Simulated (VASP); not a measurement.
OSZICAR of a VASP run on CsCdF3 (space group Pm-3m):

OSZICAR:
```
       N       E                     dE             d eps       ncg     rms          rms(c)
DAV:   1     0.278730635638E+03    0.27873E+03   -0.24013E+04  1000   0.165E+03
DAV:   2    -0.632111143292E+02   -0.34194E+03   -0.33649E+03  1189   0.384E+02
DAV:   3    -0.828898631394E+02   -0.19679E+02   -0.19637E+02  1127   0.101E+02
DAV:   4    -0.830351520456E+02   -0.14529E+00   -0.14515E+00  1238   0.928E+00
DAV:   5    -0.830362512707E+02   -0.10992E-02   -0.10989E-02  1131   0.716E-01    0.109E+01
DAV:   6    -0.710870579153E+02    0.11949E+02   -0.79344E+00  1222   0.471E+01    0.106E+01
DAV:   7    -0.670367619229E+02    0.40503E+01   -0.30536E+00  1149   0.157E+01    0.624E+00
DAV:   8    -0.728157628932E+02   -0.57790E+01   -0.14983E+00  1130   0.128E+01    0.103E+00
DAV:   9    -0.666594853317E+02    0.61563E+01   -0.11988E+00  1125   0.999E+00    0.127E+00
DAV:  10    -0.679442023491E+02   -0.12847E+01   -0.76232E-01  1003   0.684E+00    0.505E-01
DAV:  11    -0.679443405044E+02   -0.13816E-03   -0.77523E-03  1138   0.689E-01    0.534E-01
DAV:  12    -0.678370836143E+02    0.10726E+00   -0.33193E-02  1012   0.146E+00    0.261E-01
DAV:  13    -0.675845393991E+02    0.25254E+00   -0.60744E-02  1005   0.188E+00    0.456E-01
DAV:  14    -0.679861384147E+02   -0.40160E+00   -0.16337E-01  1000   0.358E+00    0.297E-01
DAV:  15    -0.679866201614E+02   -0.48175E-03   -0.19762E-03  1091   0.435E-01    0.293E-01
DAV:  16    -0.679827687398E+02    0.38514E-02   -0.24968E-03  1006   0.540E-01    0.280E-01
DAV:  17    -0.679756409430E+02    0.71278E-02   -0.10613E-03  1012   0.355E-01    0.332E-01
DAV:  18    -0.679754471914E+02    0.19375E-03   -0.11463E-04  1169   0.137E-01    0.293E-01
DAV:  19    -0.679739663334E+02    0.14809E-02   -0.23605E-03  1234   0.633E-01    0.505E-01
DAV:  20    -0.679880926488E+02   -0.14126E-01   -0.50709E-03  1001   0.760E-01    0.607E-01
DAV:  21    -0.679879238998E+02    0.16875E-03   -0.20883E-04  1111   0.173E-01    0.537E-01
DAV:  22    -0.679880090106E+02   -0.85111E-04   -0.10022E-05  1022   0.339E-02    0.525E-01
DAV:  23    -0.679885087630E+02   -0.49975E-03   -0.21382E-04  1144   0.151E-01    0.550E-01
DAV:  24    -0.679886067450E+02   -0.97982E-04   -0.40771E-05  1018   0.560E-02    0.519E-01
DAV:  25    -0.679885210112E+02    0.85734E-04   -0.16210E-05  1028   0.375E-02    0.486E-01
DAV:  26    -0.679884417652E+02    0.79246E-04   -0.11951E-05  1133   0.363E-02    0.450E-01
DAV:  27    -0.679882330236E+02    0.20874E-03   -0.10288E-04  1152   0.856E-02    0.379E-01
DAV:  28    -0.679880415262E+02    0.19150E-03   -0.10305E-04  1275   0.100E-01    0.298E-01
DAV:  29    -0.679879249494E+02    0.11658E-03   -0.88891E-05  1176   0.864E-02    0.233E-01
DAV:  30    -0.679877614167E+02    0.16353E-03   -0.15589E-04  1165   0.107E-01    0.163E-01
DAV:  31    -0.679877553653E+02    0.60514E-05   -0.58444E-05  1107   0.658E-02    0.115E-01
DAV:  32    -0.679877406915E+02    0.14674E-04   -0.52395E-05  1142   0.537E-02    0.705E-02
DAV:  33    -0.679877369427E+02    0.37487E-05   -0.29594E-05  1050   0.465E-02    0.400E-02
DAV:  34    -0.679877342347E+02    0.27081E-05   -0.88096E-06  1177   0.270E-02    0.146E-02
DAV:  35    -0.679877339273E+02    0.30736E-06   -0.12058E-06  1123   0.830E-03    0.728E-03
DAV:  36    -0.679877339369E+02   -0.95979E-08   -0.94617E-07  1047   0.785E-03
   1 F= -.67987734E+02 E0= -.67987734E+02  d E =0.000000E+00
       N       E                     dE             ncg
       N       E                     dE             ncg
       N       E                     dE             ncg
```

### Question
Which electronic solver shows in the log?

### Answer
It is blocked Davidson (ALGO = Normal, or the opening steps of other solvers). The INCAR had ALGO = Normal.

### Question
Can the final energy be trusted as converged?

### Answer
The calculation finished and met its thresholds. It stopped with EDIFF = 1E-7, NELM = 100 (r2SCAN meta-GGA, plane waves, VASP's PBE PAW potentials (set 64)).

The structure comes from a computed database's CsCdF3 entry (Pm-3m); how it stands against other phases isn't given here. It was relaxed first.
